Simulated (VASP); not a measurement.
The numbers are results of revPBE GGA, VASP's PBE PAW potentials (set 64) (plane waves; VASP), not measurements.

The input files of a VASP run:

### INCAR
```
SYSTEM = CdSe
PREC = Accurate; ENCUT = 520; LREAL = .FALSE.
LASPH = .TRUE.
EDIFF = 1E-7; NELM = 100; ALGO = Normal
LMAXMIX = 4
ISMEAR = 0; SIGMA = 0.05
GGA = RE
ISIF = 2
LWAVE = .FALSE.; LCHARG = .FALSE.
```

KPOINTS:
```
Automatic mesh
0
Gamma
7 7 7
0 0 0
```

**POSCAR**
```
CdSe
1
    0.0000000000     3.1957645758     3.1957645758
    3.1957645758     0.0000000000     3.1957645758
    3.1957645758     3.1957645758     0.0000000000
Cd Se
1 1
Direct
  0.0000000000   0.0000000000   0.0000000000
  0.2500000000   0.2500000000   0.2500000000
```

POTCAR, in this order: Cd Se (PBE.64 set). Program: vasp_std.

What VASP printed:

OUTCAR:
```
 ion  position               nearest neighbor table
   1  0.000  0.000  0.000-   2 2.77   2 2.77   2 2.77   2 2.77
   2  0.250  0.250  0.250-   1 2.77   1 2.77   1 2.77   1 2.77
  LATTYP: Found a face centered cubic cell.
 ALAT       =     6.3915291516
 Subroutine PRICEL returns:
 Original cell was already a primitive cell.
 Subroutine GETGRP returns: Found 24 space group operations
The static configuration has the point symmetry T_d .
The dynamic configuration has the point symmetry T_d .
 Subroutine INISYM returns: Found 24 space group operations
 Subroutine IBZKPT returns following result:
 Found     20 irreducible k-points:

 Following reciprocal coordinates:
            Coordinates               Weight
  0.000000  0.000000  0.000000      1.000000
  0.142857  0.000000  0.000000      8.000000
  0.285714  0.000000  0.000000      8.000000
  0.428571  0.000000  0.000000      8.000000
  0.142857  0.142857  0.000000      6.000000
  0.285714  0.142857  0.000000     24.000000
  0.428571  0.142857  0.000000     24.000000
 -0.428571  0.142857  0.000000     24.000000
 -0.285714  0.142857  0.000000     24.000000
 -0.142857  0.142857  0.000000     12.000000
  0.285714  0.285714  0.000000      6.000000
  0.428571  0.285714  0.000000     24.000000
 -0.428571  0.285714  0.000000     24.000000
 -0.285714  0.285714  0.000000     12.000000
  0.428571  0.428571  0.000000      6.000000
 -0.428571  0.428571  0.000000     12.000000
  0.428571  0.285714  0.142857     24.000000
 -0.428571  0.285714  0.142857     48.000000
 -0.428571  0.428571  0.142857     24.000000
 -0.285714  0.428571  0.142857     24.000000
   k-points           NKPTS =     20   k-points in BZ     NKDIM =     20   number of bands    NBANDS=     13
   number of dos      NEDOS =    301   number of ions     NIONS =      2
   total plane-waves  NPLWV =  46656
   dimension x,y,z NGX =    36 NGY =   36 NGZ =   36
   dimension x,y,z NGXF=    72 NGYF=   72 NGZF=   72
   ions per type =               1   1
   PREC   = accura    normal or accurate (medium, high low for compatibility)
   ISTART =      0    job   : 0-new  1-cont  2-samecut
   ICHARG =      2    charge: 1-file 2-atom 10-const
   ISPIN  =      1    spin polarized calculation?
   LNONCOLLINEAR =      F non collinear calculations
   LSORBIT =      F    spin-orbit coupling
   INIWAV =      1    electr: 0-lowe 1-rand  2-diag
   ENCUT  =  520.0 eV  38.22 Ry    6.18 a.u.   8.40  8.40  8.40*2*pi/ulx,y,z
   NELM   =    100;   NELMIN=  2; NELMDL= -5     # of ELM steps
   EDIFF  = 0.1E-06   stopping-criterion for ELM
   LREAL  =      F    real-space projection
   NLSPLINE    = F    spline interpolate recip. space projectors
   LMAXMIX     =    4 max onsite mixed and CHGCAR
   VOSKOWN=      0    Vosko Wilk Nusair interpolation
   EDIFFG = 0.1E-05   stopping-criterion for IOM
   NSW    =      0    number of steps for IOM
   NBLOCK =      1;   KBLOCK =      1    inner block; outer block
   IBRION =     -1    ionic relax: 0-MD 1-quasi-New 2-CG
   NFREE  =      0    steps in history (QN), initial steepest desc. (CG)
   ISIF   =      2    stress and relaxation
   ISYM   =      2    0-nonsym 1-usesym 2-fastsym
   TEIN   =    0.0    initial temperature
   TEBEG  =    0.0;   TEEND  =   0.0 temperature during run
   SMASS  =  -3.00    Nose mass-parameter (am)
   PSTRESS=    0.0 pullay stress
   NELECT =      18.0000    total number of electrons
   EFERMI =   0.00;   METHOD = LEGACY
   ISMEAR =     0;   SIGMA  =   0.05  broadening in eV -4-tet -1-fermi 0-gaus
   IALGO  =     38    algorithm
   LDIAG  =      T    sub-space diagonalisation (order eigenvalues)
   IMIX   =      4    mixing-type and parameters
     AMIX     =   0.40;   BMIX     =  1.00
     AMIX_MAG =   1.60;   BMIX_MAG =  1.00
...
```

OSZICAR:
```
       N       E                     dE             d eps       ncg     rms          rms(c)
DAV:   1     0.108208114881E+03    0.10821E+03   -0.86181E+03   528   0.121E+03
DAV:   2    -0.248392238795E+00   -0.10846E+03   -0.10399E+03   595   0.285E+02
DAV:   3    -0.529417847059E+01   -0.50458E+01   -0.50304E+01   620   0.632E+01
DAV:   4    -0.532415705907E+01   -0.29979E-01   -0.29976E-01   570   0.488E+00
DAV:   5    -0.532436027370E+01   -0.20321E-03   -0.20321E-03   600   0.365E-01    0.498E+00
DAV:   6    -0.493331061571E+01    0.39105E+00   -0.72595E-01   584   0.958E+00    0.402E+00
DAV:   7    -0.491767170701E+01    0.15639E-01   -0.16185E-01   570   0.293E+00    0.181E+00
DAV:   8    -0.492106812066E+01   -0.33964E-02   -0.13019E-02   530   0.159E+00    0.238E-01
DAV:   9    -0.492188721499E+01   -0.81909E-03   -0.23522E-03   610   0.585E-01    0.580E-02
DAV:  10    -0.492213570083E+01   -0.24849E-03   -0.32849E-04   545   0.220E-01    0.555E-02
DAV:  11    -0.492227583713E+01   -0.14014E-03   -0.28675E-04   545   0.110E-01    0.190E-02
DAV:  12    -0.492227417771E+01    0.16594E-05   -0.61849E-06   605   0.275E-02    0.630E-03
DAV:  13    -0.492227868062E+01   -0.45029E-05   -0.12584E-05   540   0.202E-02    0.512E-03
DAV:  14    -0.492227874213E+01   -0.61509E-07   -0.82121E-08   503   0.212E-03
   1 F= -.49222787E+01 E0= -.49222787E+01  d E =-.415806E-11
```

File OUTCAR:
```
------------------------ aborting loop because EDIFF is reached ----------------------------------------
  FORCE on cell =-STRESS in cart. coord.  units (eV):
  Direction    XX          YY          ZZ          XY          YZ          ZX
  --------------------------------------------------------------------------------------
  Total       -0.8232535     -0.8232535     -0.8232535     -0.0000000      0.0000000     -0.0000000
  in kB      -20.2064423    -20.2064423    -20.2064423     -0.0000000      0.0000000     -0.0000000
  external PRESSURE =     -20.2064423 kB  Pullay stress =       0.0000000 kB
  volume of cell :       65.28
      direct lattice vectors                 reciprocal lattice vectors
     0.000000000  3.195764576  3.195764576    -0.156457082  0.156457082  0.156457082
     3.195764576  0.000000000  3.195764576     0.156457082 -0.156457082  0.156457082
     3.195764576  3.195764576  0.000000000     0.156457082  0.156457082 -0.156457082
  FREE ENERGIE OF THE ION-ELECTRON SYSTEM (eV)
  ---------------------------------------------------
  free  energy   TOTEN  =        -4.9222787421 eV

  energy  without entropy=       -4.9222787421  energy(sigma->0) =       -4.92227874
```
(Selected blocks of OUTCAR.)

The compound is CdSe in the zinc blende structure, whereas wurtzite is the usual form. This cell is one point of a volume scan, at 1.06 of the reference volume.
